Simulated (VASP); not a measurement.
# Gap, carriers and strain in SnSe2, part 3 of 3

The runs below take SnSe2 at its given cell and follow the band edges through several levels. The cell is generated by rule, not measured, and may not be a known phase.

VASP 6.6.1, plane waves and PAW; the level of theory is named at each step.

Still holding for the runs below: The k-mesh is coarse for a metal.

So far. Step 3 (Bands on a dense mesh): At -2.7 GPa the cell is away from the equilibrium volume of this level: left free, it would shrink. Step 5 (Orbitals for bands with HSE06): The run ends at a pressure of -2.53 GPa.

The structure was built from a prototype and need not be the compound's stable phase.

## Step 6: Bands with HSE06

This step: HSE06; plane waves and PAW (Sn_d, Se); invented cell (VASP 6.6.1).

A quarter of screened exact exchange corrects much of the semilocal gap error; its cost forces a coarser mesh.

Input file INCAR:

```
SYSTEM = SnSe2
PREC = Accurate
ENCUT = 400
EDIFF = 1E-06
NELM = 100
ISMEAR = 0
SIGMA = 0.02
LREAL = .FALSE.
ALGO = Normal
LHFCALC = .TRUE.
AEXX = 0.25
GGA = PE
HFSCREEN = 0.2
LASPH = .TRUE.
NBANDS = 19
PRECFOCK = Fast
LORBIT = 11
LWAVE = .FALSE.
LCHARG = .FALSE.
KPAR = 4
ISIF = 2
```

Input file POSCAR:

```
SnSe2
1.0
    0.0000000000      3.5186000000      3.5186000000
    3.5186000000      0.0000000000      3.5186000000
    3.5186000000      3.5186000000      0.0000000000
Sn Se
1 2
Direct
    0.0000000000      0.0000000000      0.0000000000
    0.2500000000      0.2500000000      0.2500000000
    0.7500000000      0.7500000000      0.7500000000
```

Input file KPOINTS:

```
Automatic mesh
0
Gamma
4 4 4
0 0 0
```

Input file KPOINTS_OPT:

```
Line mode
8
Line-mode
Reciprocal
  0.00000000   0.00000000   0.00000000 GAMMA
  0.50000000   0.00000000   0.50000000 X

  0.50000000   0.00000000   0.50000000 X
  0.50000000   0.25000000   0.75000000 W

  0.50000000   0.25000000   0.75000000 W
  0.37500000   0.37500000   0.75000000 K

  0.37500000   0.37500000   0.75000000 K
  0.00000000   0.00000000   0.00000000 GAMMA

  0.00000000   0.00000000   0.00000000 GAMMA
  0.50000000   0.50000000   0.50000000 L

  0.50000000   0.50000000   0.50000000 L
  0.62500000   0.25000000   0.62500000 U

  0.62500000   0.25000000   0.62500000 U
  0.50000000   0.25000000   0.75000000 W

  0.50000000   0.25000000   0.75000000 W
  0.50000000   0.50000000   0.50000000 L

  0.50000000   0.50000000   0.50000000 L
  0.37500000   0.37500000   0.75000000 K

  0.62500000   0.25000000   0.62500000 U
  0.50000000   0.00000000   0.50000000 X
```

PAW data sets: Sn_d and Se (PBE family, release 64).

The WAVECAR or CHGCAR of an earlier step is read.

Run with:

```sh
$ mpirun -np 4 vasp_std
```

What it wrote:

```text
[banner, memory and clock lines left out]
running    4 mpi-ranks, on    1 nodes
 distrk:  each k-point on    1 cores,    4 groups
 distr:  one band on    1 cores,    1 groups

 POSCAR found type information on POSCAR SnSe
 POSCAR found :  2 types and       3 ions
 LDA part: xc-table for (Slater+PW92), standard interpolation
 found WAVECAR, reading the header
 POSCAR, INCAR and KPOINTS ok, starting setup
 FFT: planning ... GRIDC
 FFT: planning ... GRID_SOFT
 FFT: planning ... GRID
 reading WAVECAR
 the WAVECAR file was read successfully
 initial charge from wavefunction
 entering main loop
       N       E                     dE             d eps       ncg     rms          rms(c)
DAV:   1    -0.125403174720E+02   -0.12540E+02   -0.62855E-01   304   0.682E+00    0.181E+00
DAV:   2    -0.125637178204E+02   -0.23400E-01   -0.52939E-02   324   0.158E+00    0.117E+00
DAV:   3    -0.125591000321E+02    0.46178E-02   -0.11131E-02   417   0.652E-01    0.688E-01
DAV:   4    -0.125586061336E+02    0.49390E-03   -0.23734E-03   334   0.247E-01    0.382E-01
DAV:   5    -0.125583620352E+02    0.24410E-03   -0.25153E-04   339   0.125E-01    0.207E-01
DAV:   6    -0.125582597075E+02    0.10233E-03   -0.85523E-05   319   0.717E-02    0.107E-01
DAV:   7    -0.125582330731E+02    0.26634E-04   -0.29602E-05   325   0.353E-02    0.547E-02
DAV:   8    -0.125582265772E+02    0.64960E-05   -0.70865E-06   336   0.173E-02    0.287E-02
DAV:   9    -0.125582252847E+02    0.12924E-05   -0.21620E-06   293   0.100E-02    0.156E-02
DAV:  10    -0.125582254227E+02   -0.13796E-06   -0.74796E-07   207   0.611E-03
   1 F= -.12558225E+02 E0= -.12556704E+02  d E =-.304257E-02
 Start KPOINTS_OPT (optional k-point list driver)
k-point batch [1-8\80]
       N       E                     dE             ncg
DAV:   1    -0.237703560789E+03   -0.29530E+04      315
DAV:   2    -0.175311576815E+04   -0.15154E+04      327
DAV:   3    -0.192941817043E+04   -0.17630E+03      344
DAV:   4    -0.193801992638E+04   -0.86018E+01      339
DAV:   5    -0.193824763336E+04   -0.22771E+00      405
DAV:   6    -0.193825297761E+04   -0.53443E-02      380
DAV:   7    -0.193825308605E+04   -0.10844E-03      415
DAV:   8    -0.193825308983E+04   -0.37807E-05      311
DAV:   9    -0.193825309000E+04   -0.16831E-06      212
[...]
k-point batch [73-80\80]
       N       E                     dE             ncg
DAV:   1    -0.141847519096E+03   -0.57709E+04      307
DAV:   2    -0.175274622329E+04   -0.16109E+04      368
DAV:   3    -0.194625951485E+04   -0.19351E+03      350
DAV:   4    -0.195492342421E+04   -0.86639E+01      345
DAV:   5    -0.195518385776E+04   -0.26043E+00      418
DAV:   6    -0.195519109931E+04   -0.72415E-02      429
DAV:   7    -0.195519126463E+04   -0.16532E-03      420
DAV:   8    -0.195519126668E+04   -0.20556E-05      361
DAV:   9    -0.195519126673E+04   -0.42730E-07      265
```

It took 8 min on 4 MPI ranks of Intel Xeon 6975P-C (Granite Rapids), shared host; peak memory 1.2 GiB.

From OUTCAR (step 6):

```text
   k-points           NKPTS =      8   k-points in BZ     NKDIM =     64   number of bands    NBANDS=     19

   NELECT =      26.0000    total number of electrons

  exchange ACFDT corr.  =         0.00000000  see jH, gK, PRB 81, 115126

 E-fermi :   3.3397

 k-point     1 :       0.0000    0.0000    0.0000
  band No.  band energies     occupation
    ...
     10       0.3623      2.00000
     11       0.3623      2.00000
     12       1.7804      2.00000
     13       1.7804      2.00000
     14       1.7804      2.00000
     15       5.8491      0.00000
     16       5.8491      0.00000
     17       5.8491      0.00000
     18      10.0225      0.00000
     19      10.0225      0.00000

  Total       -2.9202464     -2.9202464     -2.9202464      0.0000000     -0.0000000     -0.0000000
  in kB      -53.7019915    -53.7019915    -53.7019915      0.0000000     -0.0000000     -0.0000000
  external PRESSURE =     -53.7019915 kB  Pullay stress =       0.0000000 kB

 POSITION                                       TOTAL-FORCE (eV/Angst)
 -----------------------------------------------------------------------------------
      0.00000      0.00000      0.00000        -0.000000      0.000000      0.000000
      1.75930      1.75930      1.75930        -0.000000     -0.000000     -0.000000
      5.27790      5.27790      5.27790         0.000000      0.000000      0.000000
 -----------------------------------------------------------------------------------
    total drift:                               -0.000002     -0.000002     -0.000002

  FREE ENERGIE OF THE ION-ELECTRON SYSTEM (eV)
  ---------------------------------------------------
  free  energy   TOTEN  =       -12.5582254227 eV

  energy  without entropy=      -12.5551828483  energy(sigma->0) =      -12.55670414

[... 7 parts as in an earlier step ...]

[... 9 further parts left out ...]
```

The k-mesh is coarse for exact exchange; levels may shift by about 0.1 eV on a finer one. The PAW data sets were made with PBE, which is usual practice but a small mismatch for other functionals.

This step gave:

| Item | Value |
| --- | --- |
| SCF cycles | 10 |
| free energy (TOTEN) | -12.56 eV |
| energy at zero smearing | -12.56 eV |
| Fermi energy | 3.340 eV |
| pressure | -5.370 GPa |

The electronic bands at the labelled points (eV, zero at the Fermi level; # counts the bands kept):

```
          point     #3     #4     #5     #6     #7    #8    #9   #10
              Γ  -2.98  -2.98  -1.56  -1.56  -1.56  2.51  2.51  2.51
0.43 of the way  -3.89  -1.85  -0.96  -0.80  -0.80  2.03  3.78  3.78
              X  -4.72  -1.12   0.06   0.06   0.58  2.78  5.69  5.69
0.57 of the way  -4.09  -1.40  -0.62   0.15   0.47  3.88  4.58  5.37
              W  -2.92  -2.92  -0.27   0.27   0.33  4.01  4.77  4.77
0.43 of the way  -3.62  -2.17  -0.30   0.01   0.37  4.20  4.51  5.02
              K  -4.39  -1.37  -0.60  -0.35   0.39  4.44  4.61  4.99
0.43 of the way  -3.10  -3.06  -2.08  -0.36   0.23  3.37  3.78  4.73
              Γ  -2.98  -2.98  -1.56  -1.56  -1.56  2.51  2.51  2.51
0.43 of the way  -3.12  -3.12  -1.77  -1.77   0.09  3.04  3.06  3.06
              L  -3.25  -3.02  -2.15  -2.15   1.04  4.46  4.46  5.68
0.57 of the way  -3.94  -2.35  -1.27  -0.49   0.38  4.55  4.57  5.14
              U  -4.39  -1.37  -0.60  -0.35   0.39  4.44  4.61  4.99
0.57 of the way  -3.62  -2.17  -0.30   0.01   0.37  4.20  4.51  5.02
              W  -2.92  -2.92  -0.27   0.27   0.33  4.01  4.77  4.77
0.57 of the way  -3.18  -3.06  -1.19  -0.84   0.52  4.41  4.66  5.24
              L  -3.25  -3.02  -2.15  -2.15   1.04  4.46  4.46  5.68
0.57 of the way  -3.94  -2.35  -1.27  -0.49   0.38  4.55  4.57  5.14
              K  -4.39  -1.37  -0.60  -0.35   0.39  4.44  4.61  4.99
      jump to U  -4.39  -1.37  -0.60  -0.35   0.39  4.44  4.61  4.99
0.43 of the way  -4.61  -0.82  -0.58  -0.18   0.52  3.53  5.10  5.44
              X  -4.72  -1.12   0.06   0.06   0.58  2.78  5.69  5.69
```

Of the projections kept (Sn, Se), the largest for each band there; the rest of the weight can lie on other orbitals:

```
point       #3       #4       #5       #6       #7       #8       #9      #10
    Γ  Se 0.95  Se 0.95  Se 0.71  Se 0.71  Se 0.71  Sn 0.53  Sn 0.53  Sn 0.53
    X  Se 0.75  Se 0.52  Se 0.97  Se 0.97  Se 1.00  Sn 0.75  Sn 0.69  Sn 0.69
    W  Se 0.80  Se 0.80  Se 0.58  Se 0.97  Se 1.00  Sn 0.81  Sn 0.62  Sn 0.62
    K  Se 0.75  Se 0.81  Se 0.97  Se 0.58  Se 0.99  Sn 0.56  Sn 0.73  Sn 0.70
    Γ  Se 0.95  Se 0.95  Se 0.71  Se 0.71  Se 0.71  Sn 0.53  Sn 0.53  Sn 0.53
    L  Se 0.73  Se 0.84  Se 0.95  Se 0.95  Se 0.69  Sn 0.61  Sn 0.61  Sn 0.60
```

The electronic bands as a text plot (rows in eV, shown from -8.0 to 2.5 only):

```
    2.3 |*** ***                ***
    1.9 |   *
    1.4 |
    1.0 |                              *****          ****
    0.5 |        *********            *     *  ****  *    **  ***
    0.1 |       ********  *****      *       **  ****       ** **
   -0.3 |    ***     *****  ** *    *         *******      * ***
   -0.8 |   ***    **    *    *             * **     *    *  * *
   -1.2 | ** ****** *    **    *** *         * *     **    ** * *
   -1.7 |*  *           *  *    ******     ** *       *   *  *
   -2.1 |              *  * ** *      *****  *  *      ***  *
   -2.5 |  *         **    *  *             *    *        **
   -3.0 |**           *     ** *************      ********
   -3.4 |  *         * *   *  **       *****     *    ****
   -3.8 |   *           * ****              *   *     *   **
   -4.3 |    **    **    **                  ***     *     ****
   -4.7 |**    ******   **        **           **   *         ***
   -5.2 |            ***        **  *            ***
   -5.6 |  *                   *
   -6.0 |                            *
   -6.5 |   *                 *       *
   -6.9 |    **             **         **
   -7.3 |                                ****         *****
   -7.8 |      *          **                 *       *     **
         Γ       X    W  K        Γ      L     U  W     L   K|U X
```

## Step 7: Summary of results

| Quantity | Value |
| --- | --- |
| gap, PBE | none |
| gap with spin-orbit coupling | none |
| gap, HSE06 without spin-orbit coupling | none |

At this level the bands overlap or touch. Masses were not obtained, since there is no gap at this level. The strain response was not obtained, since there is no gap at this level.

[Lines on the potential files, build, host, timing and source positions are cut from VASP's logs without a mark.]

[Logs are printed without paths, hosts, clocks, repeated set-up lines and the standing remarks that a program may print on its own settings, such as how far it seeks lower states.]

[Hosts, paths, dates, database ids (printed as entryN), source tags and the programs' standing remarks are cut or masked in the printed files.]

[In band tables of VASP the shares of atoms and orbitals are scaled to a sum of 1 inside the atoms' spheres.]
